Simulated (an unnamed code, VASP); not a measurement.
Au3ClO: VASP beside the unnamed code

File INCAR:

```
ALGO = Normal ; EDIFF = 1E-6
EDIFFG = -0.05 ; ENCUT = 600
GGA = PE ; IBRION = 2
ISIF = 3 ; ISMEAR = 0
LASPH = True ; LCHARG = False
LREAL = False ; LWAVE = False
NELM = 60 ; NSW = 100
PREC = Accurate ; SIGMA = 0.1
```

The input KPOINTS:

```
k-points
0
Gamma
  6 6 6
```

Contents of POSCAR:

```
Au3ClO
1.0
    4.0442791565      0.0000000000      0.0000000000
    0.0000000000      4.0442791565      0.0000000000
    0.0000000000      0.0000000000      4.0442791565
Au Cl O
3 1 1
Direct
    0.0000000000      0.5000000000      0.5000000000
    0.5000000000      0.0000000000      0.5000000000
    0.5000000000      0.5000000000      0.0000000000
    0.0000000000      0.0000000000      0.0000000000
    0.5000000000      0.5000000000      0.5000000000
```

Input for the unnamed code:

```yaml
crystal:
  lattice:
    - [4.0442791565, 0.0, 0.0]
    - [0.0, 4.0442791565, 0.0]
    - [0.0, 0.0, 4.0442791565]
  atoms:
    - { symbol: Au, position: [0.0, 0.5, 0.5] }
    - { symbol: Au, position: [0.5, 0.0, 0.5] }
    - { symbol: Au, position: [0.5, 0.5, 0.0] }
    - { symbol: Cl, position: [0.0, 0.0, 0.0] }
    - { symbol: O, position: [0.5, 0.5, 0.5] }
basis:
  ecutwfc: 420
kpoints:
  mp_grid: { grid: [6, 6, 6] }
hamiltonian:
  xc: pbe
scf:
  occupations: { method: gaussian, width: 0.1 }
output:
  forces: true
  stress: true
  eigenvalues: true
relax:
  adjacent_minimum: "off"
  f_tol: 0.05
  max_steps: 80
  cell: { stress_tol: 0.5 }
```

The cell comes from a database or a generator and needn't be the stable form of this composition.

Alike in both runs: task relaxation of cell and atoms; functional PBE; k mesh 6 × 6 × 6; occupations gaussian, width 0.1 eV; no spin polarisation.

|  | VASP | unnamed code |
| --- | --- | --- |
| version | VASP 6.6.1 | unnamed code |
| potentials or method | VASP PAW PBE potentials, release 64 (Au, Cl, O) | scalar-relativistic, plane waves, PAW |
| plane-wave cutoff (eV) | 600 | 420 |
| valence electrons in the cell | 46 | 70 |

|  | VASP | unnamed code | unnamed code less VASP |
| --- | --- | --- | --- |
| gap on the k mesh at the Fermi level, each at its own relaxed structure (eV) | none | none | - |
| relaxed volume (Å³/atom) | 18.82 | 18.87 | +0.054 |
| relaxed cell length with the largest relative difference (Å) | 4.548 | 4.553 | +0.0044 |
| energy change over the relaxation (meV/atom) | -844 | -849 | -4.1 |

A gap of «none» marks a metal or a gap that the smearing closes. The two sets of potentials don't hold the same shells in valence.

Caveats: the volume moved by over 15 % (VASP). The runs have no spin-orbit coupling, so splittings on Au are missing.
